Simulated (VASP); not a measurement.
Level of theory: PBE GGA, VASP's PBE PAW potentials (set 64) (plane waves; VASP).

Input for VASP

### INCAR
```
# general
SYSTEM  = Ti
PREC    = Accurate
ENCUT   = 480   # plane-wave cut-off (eV)
LREAL   = .FALSE.   # projection in real space or not
LASPH   = .TRUE.   # aspherical one-centre terms

# electronic loop
EDIFF   = 1E-7   # SCF stop (eV)
NELM    = 100
ALGO    = Normal   # blocked Davidson
LMAXMIX = 4   # l cut-off of mixed one-centre charges

# smearing
ISMEAR  = 1   # Methfessel-Paxton
SIGMA   = 0.1

# functional
GGA     = PE   # PBE

# ions
ISIF    = 2   # forces and stress, cell fixed

# output
LWAVE   = .FALSE.
LCHARG  = .FALSE.
```

### KPOINTS
```
K-points
0
G
14 14 8
0 0 0
```

### POSCAR
```
Ti
1.0
  1.4642234499  -2.5361094665   0.0000000000
  1.4642234499   2.5361094665   0.0000000000
  0.0000000000   0.0000000000   4.6422583539
Ti
2
Cart
  1.4642234499   0.8203715131   1.1605645885
  1.4642234499  -0.8453715129   3.4816937654
```

POTCAR, in this order: Ti_sv (PBE.64 set). Program: vasp_std.

The run wrote:

### OSZICAR
```
       N       E                     dE             d eps       ncg     rms          rms(c)
DAV:   1     0.242398835682E+03    0.24240E+03   -0.13080E+04  9120   0.178E+03
DAV:   2     0.103531091075E+02   -0.23205E+03   -0.23071E+03  9448   0.483E+02
DAV:   3    -0.165437597396E+02   -0.26897E+02   -0.26668E+02 17880   0.134E+02
DAV:   4    -0.176641688784E+02   -0.11204E+01   -0.11202E+01  9352   0.286E+01
DAV:   5    -0.177276352595E+02   -0.63466E-01   -0.63465E-01 15176   0.472E+00    0.119E+01
DAV:   6    -0.156645543224E+02    0.20631E+01   -0.77777E+00 10792   0.326E+01    0.304E+00
DAV:   7    -0.156516028917E+02    0.12951E-01   -0.80539E-01 13744   0.766E+00    0.204E+00
DAV:   8    -0.156796545807E+02   -0.28052E-01   -0.21776E-01 10728   0.620E+00    0.692E-01
DAV:   9    -0.156707332436E+02    0.89213E-02   -0.51856E-02 11080   0.264E+00    0.638E-02
DAV:  10    -0.156710020382E+02   -0.26879E-03   -0.24406E-03 14328   0.403E-01    0.830E-02
DAV:  11    -0.156710342774E+02   -0.32239E-04   -0.16784E-04 11544   0.120E-01    0.282E-02
DAV:  12    -0.156710249154E+02    0.93620E-05   -0.33929E-05 11776   0.505E-02    0.362E-03
DAV:  13    -0.156710257667E+02   -0.85127E-06   -0.67614E-07 11152   0.805E-03    0.547E-04
DAV:  14    -0.156710262963E+02   -0.52961E-06   -0.15272E-07  7552   0.315E-03    0.531E-04
DAV:  15    -0.156710263117E+02   -0.15453E-07   -0.27675E-08  5888   0.163E-03
   1 F= -.15671026E+02 E0= -.15671773E+02  d E =0.224037E-02
```

**OUTCAR**
```
------------------------ aborting loop because EDIFF is reached ----------------------------------------
  FORCE on cell =-STRESS in cart. coord.  units (eV):
  Direction    XX          YY          ZZ          XY          YZ          ZX
  --------------------------------------------------------------------------------------
  Total        0.0690987      0.1948010      0.0950952      0.0000000     -0.0000000      0.0000000
  in kB        3.2110410      9.0524705      4.4191089      0.0000000     -0.0000000      0.0000000
  external PRESSURE =       5.5608735 kB  Pullay stress =       0.0000000 kB
  volume of cell :       34.48
      direct lattice vectors                 reciprocal lattice vectors
     1.464223450 -2.536109467  0.000000000     0.341477935 -0.197152373  0.000000000
     1.464223450  2.536109467  0.000000000     0.341477935  0.197152373  0.000000000
     0.000000000  0.000000000  4.642258354     0.000000000  0.000000000  0.215412397
 POSITION                                       TOTAL-FORCE (eV/Angst)
 -----------------------------------------------------------------------------------
      1.46422      0.82037      1.16056         0.000000      0.042397      0.000000
      1.46422     -0.84537      3.48169         0.000000     -0.042397      0.000000
 -----------------------------------------------------------------------------------
    total drift:                               -0.000000      0.000020      0.000000
  FREE ENERGIE OF THE ION-ELECTRON SYSTEM (eV)
  ---------------------------------------------------
  free  energy   TOTEN  =       -15.6710263117 eV

  energy  without entropy=      -15.6732666771  energy(sigma->0) =      -15.67177310
```
(Selected blocks of OUTCAR.)

The compound is Ti in the hcp structure. This cell was strained or had an atom moved on purpose.
